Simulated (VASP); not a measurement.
Computed with AM05 GGA, VASP's PBE PAW potentials (set 64) (plane waves; VASP).

VASP input:

### KPOINTS
```
Automatic mesh
0
Gamma
13 13 11
0 0 0
```

INCAR:
```
SYSTEM = AlB2
PREC = Accurate; ENCUT = 520; LREAL = .FALSE.
LASPH = .TRUE.
EDIFF = 1E-7; NELM = 100; ALGO = Normal
ISMEAR = -5
GGA = AM
ISIF = 2
LWAVE = .FALSE.; LCHARG = .TRUE.; LORBIT = 11
NEDOS = 601
LEFG = .TRUE.
```

POSCAR:
```
AlB2
1.0
  1.4984004751  -2.5953052937   0.0000000000
  1.4984004751   2.5953052937   0.0000000000
  0.0000000000   0.0000000000   3.2618331614
Al B
1 2
direct
  0.0000000000   0.0000000000   0.0000000000
  0.3333330000   0.6666670000   0.5000000000
  0.6666670000   0.3333330000   0.5000000000
```

POTCAR, in this order: Al B (PBE.64 set). Program: vasp_std.

**Question.** Estimate the energy per atom (σ→0), band gap (on the k-mesh).

**Answer.** 
```json
{
 "energy per atom (σ→0)": "-6.070 eV/atom",
 "band gap (on the k-mesh)": "none (metal, semimetal or under 0.01 eV)"
}
```

### OSZICAR
```
...
DAV:   9    -0.182106115005E+02    0.50465E-04   -0.15633E-03  2816   0.244E-01    0.651E-02
DAV:  10    -0.182105630577E+02    0.48443E-04   -0.71856E-05  2592   0.644E-02    0.215E-02
DAV:  11    -0.182105592754E+02    0.37823E-05   -0.24263E-06  3008   0.139E-02    0.650E-03
DAV:  12    -0.182105593983E+02   -0.12287E-06   -0.20595E-08  1880   0.140E-03    0.271E-03
DAV:  13    -0.182105595039E+02   -0.10558E-06   -0.46757E-09  1408   0.627E-04    0.152E-04
DAV:  14    -0.182105596129E+02   -0.10902E-06   -0.15569E-09  1328   0.268E-04    0.129E-04
DAV:  15    -0.182105596029E+02    0.99836E-08   -0.77265E-11  1184   0.896E-05
   1 F= -.18210560E+02 E0= -.18210560E+02  d E =0.000000E+00
```

The compound is AlB2 in the AlB2 type structure. It was relaxed first. The electron count is odd and the run is not spin-polarised, which forces a metal.
